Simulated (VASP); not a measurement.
All values below come from PBE GGA, VASP's PBE PAW potentials (set 64) (plane waves; VASP).

A VASP calculation is set up with these files.

File KPOINTS:
```
Automatic
0
Gamma
 8 8 1
```

### POSCAR
```
Ge(100) film of 21 layers, H-ended
1
    4.0729350000     0.0000000000     0.0000000000
    0.0000000000     4.0729350000     0.0000000000
    0.0000000000     0.0000000000    44.7220000000
Ge H
21 4
Direct
  0.0000000000   0.0000000000   0.1780110000
  0.5000000000   0.0000000000   0.2102100000
  0.5000000000   0.5000000000   0.2424090000
  0.0000000000   0.5000000000   0.2746080000
  0.0000000000   0.0000000000   0.3068060000
  0.5000000000   0.0000000000   0.3390050000
  0.5000000000   0.5000000000   0.3712040000
  0.0000000000   0.5000000000   0.4034030000
  0.0000000000   0.0000000000   0.4356020000
  0.5000000000   0.0000000000   0.4678010000
  0.5000000000   0.5000000000   0.5000000000
  0.0000000000   0.5000000000   0.5321990000
  0.0000000000   0.0000000000   0.5643980000
  0.5000000000   0.0000000000   0.5965970000
  0.5000000000   0.5000000000   0.6287960000
  0.0000000000   0.5000000000   0.6609950000
  0.0000000000   0.0000000000   0.6931940000
  0.5000000000   0.0000000000   0.7253920000
  0.5000000000   0.5000000000   0.7575910000
  0.0000000000   0.5000000000   0.7897900000
  0.0000000000   0.0000000000   0.8219890000
  0.0000000000   0.2968380000   0.1565230000
  0.0000000000  -0.2968380000   0.1565230000
  0.2968380000   0.0000000000   0.8434770000
 -0.2968380000   0.0000000000   0.8434770000
```

### INCAR
```
SYSTEM  =  Ge(100) film of 21 layers, H-ended
PREC  =  Normal; ENCUT  =  350; LREAL  =  Auto
LASPH  =  T; SYMPREC  =  1E-4
EDIFF  =  1E-5; NELM  =  100; NELMIN  =  4
ALGO  =  Normal; LMAXMIX  =  4
ISMEAR  =  0; SIGMA  =  0.05
GGA  =  PE
IBRION  =  2; NSW  =  60; ISIF  =  2
EDIFFG  =  -0.03
LWAVE  =  T; LCHARG  =  F
```

POTCAR, in this order: Ge H (PBE.64 set). Program: vasp_std.

The run wrote:

File OUTCAR:
```
 ion  position               nearest neighbor table
   1  0.000  0.000  0.178-  22 1.54  23 1.54   2 2.49   2 2.49
   2  0.500  0.000  0.210-   3 2.49   3 2.49   1 2.49   1 2.49
   3  0.500  0.500  0.242-   2 2.49   4 2.49   2 2.49   4 2.49
   4  0.000  0.500  0.275-   5 2.49   5 2.49   3 2.49   3 2.49
   5  0.000  0.000  0.307-   4 2.49   4 2.49   6 2.49   6 2.49
   6  0.500  0.000  0.339-   5 2.49   7 2.49   7 2.49   5 2.49
   7  0.500  0.500  0.371-   6 2.49   8 2.49   6 2.49   8 2.49
   8  0.000  0.500  0.403-   7 2.49   7 2.49   9 2.49   9 2.49
   9  0.000  0.000  0.436-  10 2.49  10 2.49   8 2.49   8 2.49
  10  0.500  0.000  0.468-   9 2.49  11 2.49  11 2.49   9 2.49
  11  0.500  0.500  0.500-  10 2.49  12 2.49  10 2.49  12 2.49
  12  0.000  0.500  0.532-  11 2.49  13 2.49  13 2.49  11 2.49
  13  0.000  0.000  0.564-  12 2.49  12 2.49  14 2.49  14 2.49
  14  0.500  0.000  0.597-  15 2.49  15 2.49  13 2.49  13 2.49
  15  0.500  0.500  0.629-  14 2.49  16 2.49  14 2.49  16 2.49
  16  0.000  0.500  0.661-  15 2.49  17 2.49  17 2.49  15 2.49
  17  0.000  0.000  0.693-  18 2.49  18 2.49  16 2.49  16 2.49
  18  0.500  0.000  0.725-  17 2.49  17 2.49  19 2.49  19 2.49
  19  0.500  0.500  0.758-  18 2.49  20 2.49  18 2.49  20 2.49
  20  0.000  0.500  0.790-  19 2.49  19 2.49  21 2.49  21 2.49
  21  0.000  0.000  0.822-  24 1.54  25 1.54  20 2.49  20 2.49
  22  0.000  0.297  0.157-   1 1.54
  23  0.000  0.703  0.157-   1 1.54
  24  0.297  0.000  0.843-  21 1.54
  25  0.703  0.000  0.843-  21 1.54
  LATTYP: Found a simple tetragonal cell.
 ALAT       =     4.0729350000
 C/A-ratio  =    10.9802881706
 Subroutine PRICEL returns:
 Original cell was already a primitive cell.
 Subroutine GETGRP returns: Found  8 space group operations
The static configuration has the point symmetry D_2d.
The dynamic configuration has the point symmetry D_2d.
 Subroutine INISYM returns: Found  8 space group operations
 Subroutine IBZKPT returns following result:
 Found     15 irreducible k-points:

 Following reciprocal coordinates:
            Coordinates               Weight
...
```

File OSZICAR:
```
       N       E                     dE             d eps       ncg     rms          rms(c)
DAV:   1     0.343263197213E+03    0.34326E+03   -0.24703E+04  1726   0.874E+02
DAV:   2    -0.700156248742E+02   -0.41328E+03   -0.40079E+03  2219   0.169E+02
DAV:   3    -0.106901422590E+03   -0.36886E+02   -0.36411E+02  2065   0.542E+01
DAV:   4    -0.108244217553E+03   -0.13428E+01   -0.13323E+01  2347   0.105E+01
DAV:   5    -0.108281003019E+03   -0.36785E-01   -0.36661E-01  2220   0.170E+00    0.110E+01
DAV:   6    -0.107066204980E+03    0.12148E+01   -0.67419E-01  2372   0.382E+00    0.664E+00
DAV:   7    -0.106583557294E+03    0.48265E+00   -0.26188E+00  2100   0.558E+00    0.117E+00
DAV:   8    -0.106566518468E+03    0.17039E-01   -0.39080E-01  2147   0.301E+00    0.769E-01
DAV:   9    -0.106560733691E+03    0.57848E-02   -0.14375E-01  2108   0.130E+00    0.326E-01
DAV:  10    -0.106565033321E+03   -0.42996E-02   -0.25020E-02  2148   0.580E-01    0.156E-01
DAV:  11    -0.106565693504E+03   -0.66018E-03   -0.38871E-03  2076   0.287E-01    0.736E-02
DAV:  12    -0.106565952051E+03   -0.25855E-03   -0.19495E-03  1964   0.142E-01    0.295E-02
DAV:  13    -0.106566135352E+03   -0.18330E-03   -0.27602E-04  2124   0.528E-02    0.196E-02
DAV:  14    -0.106566375174E+03   -0.23982E-03   -0.11037E-04  2068   0.366E-02    0.114E-02
DAV:  15    -0.106566637399E+03   -0.26222E-03   -0.13036E-04  1884   0.331E-02    0.838E-03
DAV:  16    -0.106566754981E+03   -0.11758E-03   -0.21019E-05  1604   0.146E-02    0.447E-03
DAV:  17    -0.106566821089E+03   -0.66108E-04   -0.31423E-05  1617   0.126E-02    0.256E-03
DAV:  18    -0.106566914286E+03   -0.93197E-04   -0.50486E-06  1252   0.680E-03    0.213E-03
DAV:  19    -0.106566992712E+03   -0.78426E-04   -0.36612E-06  1273   0.415E-03    0.109E-03
DAV:  20    -0.106567048880E+03   -0.56168E-04   -0.39352E-06  1299   0.346E-03    0.621E-04
DAV:  21    -0.106567060939E+03   -0.12059E-04   -0.69070E-07  1148   0.170E-03    0.252E-04
DAV:  22    -0.106567064594E+03   -0.36547E-05   -0.25492E-07  1050   0.926E-04
   1 F= -.10656706E+03 E0= -.10656649E+03  d E =-.106567E+03
       N       E                     dE             d eps       ncg     rms          rms(c)
DAV:   1    -0.106571356611E+03   -0.42957E-02   -0.29820E-01  1906   0.173E+00    0.197E-01
DAV:   2    -0.106573547478E+03   -0.21909E-02   -0.25629E-02  2132   0.466E-01    0.100E-01
DAV:   3    -0.106573501811E+03    0.45667E-04   -0.46646E-04  2220   0.662E-02    0.601E-02
DAV:   4    -0.106573461262E+03    0.40549E-04   -0.11752E-04  2076   0.407E-02    0.106E-02
DAV:   5    -0.106573457614E+03    0.36475E-05   -0.33838E-05  1964   0.279E-02
   2 F= -.10657346E+03 E0= -.10657287E+03  d E =-.639302E-02
       N       E                     dE             d eps       ncg     rms          rms(c)
DAV:   1    -0.106574060533E+03   -0.59927E-03   -0.17655E-02  1910   0.423E-01    0.474E-02
DAV:   2    -0.106574198754E+03   -0.13822E-03   -0.14867E-03  2148   0.113E-01    0.242E-02
DAV:   3    -0.106574204099E+03   -0.53446E-05   -0.29836E-05  1771   0.173E-02    0.145E-02
DAV:   4    -0.106574213262E+03   -0.91637E-05   -0.78746E-06  1321   0.111E-02
   3 F= -.10657421E+03 E0= -.10657363E+03  d E =-.714867E-02
       N       E                     dE             d eps       ncg     rms          rms(c)
DAV:   1    -0.106576356865E+03   -0.21528E-02   -0.36881E-02  1801   0.675E-01    0.517E-02
DAV:   2    -0.106576457061E+03   -0.10020E-03   -0.13588E-03  2147   0.109E-01    0.250E-02
DAV:   3    -0.106576453794E+03    0.32671E-05   -0.77513E-05  2164   0.412E-02    0.136E-02
DAV:   4    -0.106576453224E+03    0.56977E-06   -0.28822E-05  1748   0.306E-02
   4 F= -.10657645E+03 E0= -.10657587E+03  d E =-.223996E-02
       N       E                     dE             d eps       ncg     rms          rms(c)
DAV:   1    -0.106578474092E+03   -0.20203E-02   -0.33118E-01  1807   0.202E+00    0.154E-01
DAV:   2    -0.106579337390E+03   -0.86330E-03   -0.11992E-02  2147   0.326E-01    0.761E-02
DAV:   3    -0.106579309755E+03    0.27635E-04   -0.80733E-04  2180   0.132E-01    0.410E-02
DAV:   4    -0.106579294047E+03    0.15708E-04   -0.24836E-04  2195   0.915E-02    0.191E-02
DAV:   5    -0.106579290866E+03    0.31811E-05   -0.11630E-04  2155   0.603E-02    0.689E-03
DAV:   6    -0.106579293144E+03   -0.22776E-05   -0.35049E-05  1715   0.241E-02
   5 F= -.10657929E+03 E0= -.10657872E+03  d E =-.507988E-02
       N       E                     dE             d eps       ncg     rms          rms(c)
DAV:   1    -0.106580673513E+03   -0.13826E-02   -0.70862E-02  1722   0.934E-01    0.721E-02
DAV:   2    -0.106580902657E+03   -0.22914E-03   -0.29427E-03  2140   0.160E-01    0.337E-02
DAV:   3    -0.106580895424E+03    0.72328E-05   -0.13643E-04  2220   0.519E-02    0.183E-02
DAV:   4    -0.106580894988E+03    0.43595E-06   -0.46692E-05  1956   0.400E-02
   6 F= -.10658089E+03 E0= -.10658032E+03  d E =-.160184E-02
       N       E                     dE             d eps       ncg     rms          rms(c)
DAV:   1    -0.106580650796E+03    0.24463E-03   -0.11354E-01  1718   0.118E+00    0.914E-02
DAV:   2    -0.106581009969E+03   -0.35917E-03   -0.46584E-03  2148   0.205E-01    0.439E-02
DAV:   3    -0.106581005371E+03    0.45981E-05   -0.28461E-04  2203   0.755E-02    0.234E-02
DAV:   4    -0.106581003311E+03    0.20602E-05   -0.71021E-05  2108   0.514E-02
   7 F= -.10658100E+03 E0= -.10658042E+03  d E =-.171017E-02
       N       E                     dE             d eps       ncg     rms          rms(c)
DAV:   1    -0.106581150795E+03   -0.14542E-03   -0.22682E-02  1720   0.525E-01    0.411E-02
DAV:   2    -0.106581224317E+03   -0.73522E-04   -0.97185E-04  2147   0.915E-02    0.187E-02
DAV:   3    -0.106581219789E+03    0.45280E-05   -0.33803E-05  1890   0.253E-02    0.101E-02
DAV:   4    -0.106581219931E+03   -0.14185E-06   -0.18138E-05  1412   0.226E-02
   8 F= -.10658122E+03 E0= -.10658064E+03  d E =-.192679E-02
       N       E                     dE             d eps       ncg     rms          rms(c)
DAV:   1    -0.106581629588E+03   -0.40980E-03   -0.14767E-02  1777   0.408E-01    0.381E-02
DAV:   2    -0.106581707420E+03   -0.77832E-04   -0.95475E-04  2132   0.871E-02    0.160E-02
DAV:   3    -0.106581703558E+03    0.38628E-05   -0.20559E-05  1579   0.218E-02    0.918E-03
DAV:   4    -0.106581702747E+03    0.81062E-06   -0.11972E-05  1316   0.214E-02
   9 F= -.10658170E+03 E0= -.10658112E+03  d E =-.482816E-03
       N       E                     dE             d eps       ncg     rms          rms(c)
DAV:   1    -0.106581761848E+03   -0.58291E-04   -0.56915E-03  1769   0.255E-01    0.245E-02
DAV:   2    -0.106581792428E+03   -0.30580E-04   -0.37590E-04  2172   0.551E-02    0.105E-02
DAV:   3    -0.106581791551E+03    0.87730E-06   -0.10293E-05  1321   0.147E-02    0.575E-03
DAV:   4    -0.106581791203E+03    0.34808E-06   -0.33700E-06  1228   0.120E-02
  10 F= -.10658179E+03 E0= -.10658120E+03  d E =-.571272E-03
```

OUTCAR:
```
------------------------ aborting loop because EDIFF is reached ----------------------------------------
  FORCE on cell =-STRESS in cart. coord.  units (eV):
  Direction    XX          YY          ZZ          XY          YZ          ZX
  --------------------------------------------------------------------------------------
  Total        3.3193376      3.3193376      0.3304146      0.0000000      0.0000000      0.0000000
  in kB        7.1684595      7.1684595      0.7135652      0.0000000      0.0000000      0.0000000
  external PRESSURE =       5.0168281 kB  Pullay stress =       0.0000000 kB
  volume of cell :      741.88
      direct lattice vectors                 reciprocal lattice vectors
     4.072935000  0.000000000  0.000000000     0.245523192  0.000000000  0.000000000
     0.000000000  4.072935000  0.000000000     0.000000000  0.245523192  0.000000000
     0.000000000  0.000000000 44.722000000     0.000000000  0.000000000  0.022360360
 POSITION                                       TOTAL-FORCE (eV/Angst)
 -----------------------------------------------------------------------------------
      4.07294      0.00000      7.97189        -0.000000      0.000000     -0.017785
      2.03647      0.00000      9.37767         0.000000      0.000000      0.004429
      2.03647      2.03647     10.81818        -0.000000      0.000000     -0.004658
      0.00000      2.03647     12.26100         0.000000      0.000000      0.019833
      0.00000      0.00000     13.71180         0.000000      0.000000     -0.024587
      2.03647      0.00000     15.15752         0.000000      0.000000     -0.023708
      2.03647      2.03647     16.59977        -0.000000      0.000000     -0.014938
      0.00000      2.03647     18.03871         0.000000      0.000000     -0.006040
      0.00000      0.00000     19.48097         0.000000      0.000000     -0.004259
      2.03647      0.00000     20.92110         0.000000      0.000000      0.005316
      2.03647      2.03647     22.36100         0.000000      0.000000      0.000000
      0.00000      2.03647     23.80090         0.000000      0.000000     -0.005316
      0.00000      0.00000     25.24103        -0.000000      0.000000      0.004259
      2.03647      0.00000     26.68329         0.000000      0.000000      0.006040
      2.03647      2.03647     28.12223         0.000000      0.000000      0.014938
      0.00000      2.03647     29.56448         0.000000      0.000000      0.023708
      0.00000      0.00000     31.01020         0.000000      0.000000      0.024587
      2.03647      0.00000     32.46100        -0.000000      0.000000     -0.019833
      2.03647      2.03647     33.90382        -0.000000      0.000000      0.004658
      0.00000      2.03647     35.34433         0.000000      0.000000     -0.004429
      0.00000      0.00000     36.75011         0.000000      0.000000      0.017785
      0.00000      1.22844      7.02117         0.000000     -0.012901      0.007217
      0.00000      2.84450      7.02117         0.000000      0.012901      0.007217
      1.22844      0.00000     37.70083        -0.012901      0.000000     -0.007217
      2.84450      0.00000     37.70083         0.012901      0.000000     -0.007217
 -----------------------------------------------------------------------------------
    total drift:                               -0.000000      0.000000     -0.000000
  FREE ENERGIE OF THE ION-ELECTRON SYSTEM (eV)
  ---------------------------------------------------
  free  energy   TOTEN  =      -106.5817912031 eV

  energy  without entropy=     -106.5806160822  energy(sigma->0) =     -106.58120364

 reached required accuracy - stopping structural energy minimisation
```
(Selected blocks of OUTCAR.)

### CONTCAR
```
Ge(100) film of 21 layers, H-ended
   1.00000000000000
     4.0729350000000002    0.0000000000000000    0.0000000000000000
     0.0000000000000000    4.0729350000000002    0.0000000000000000
     0.0000000000000000    0.0000000000000000   44.7220000000000013
  Ge              H
    21     4
Direct
     1.0000000000000000    0.0000000000000000    0.1782543112165159
     0.5000000000000000    0.0000000000000000    0.2096879810080608
     0.5000000000000000    0.5000000000000000    0.2418983769734527
     0.0000000000000000    0.5000000000000000    0.2741602915788174
     0.0000000000000000    0.0000000000000000    0.3066007164534657
     0.5000000000000000    0.0000000000000000    0.3389276012730515
     0.5000000000000000    0.5000000000000000    0.3711769215324926
     0.0000000000000000    0.5000000000000000    0.4033521514154940
     0.0000000000000000    0.0000000000000000    0.4356015767689713
     0.5000000000000000    0.0000000000000000    0.4678034115377360
     0.5000000000000000    0.5000000000000000    0.5000000000000000
     0.0000000000000000    0.5000000000000000    0.5321965884622643
     0.0000000000000000    0.0000000000000000    0.5643984232310285
     0.5000000000000000    0.0000000000000000    0.5966478485845061
     0.5000000000000000    0.5000000000000000    0.6288230784675074
     0.0000000000000000    0.5000000000000000    0.6610723987269485
     0.0000000000000000    0.0000000000000000    0.6933992835465344
     0.5000000000000000    0.0000000000000000    0.7258397084211825
     0.5000000000000000    0.5000000000000000    0.7581016230265476
     0.0000000000000000    0.5000000000000000    0.7903120189919393
     0.0000000000000000    0.0000000000000000    0.8217456887834839
     0.0000000000000000    0.3016104015142470    0.1569957994213815
     0.0000000000000000    0.6983895984857531    0.1569957994213815
     0.3016104015142470    0.0000000000000000    0.8430042005786186
     0.6983895984857531    0.0000000000000000    0.8430042005786186
```

The cell is a thin slab with vacuum, built from Ge (diamond). Both faces are unreconstructed (1×1), with two H on each surface Ge. The relaxation kept the in-plane cell and the starting symmetry, so the H atoms couldn't tilt away from their neighbours, and the result need not be the surface's lowest state.
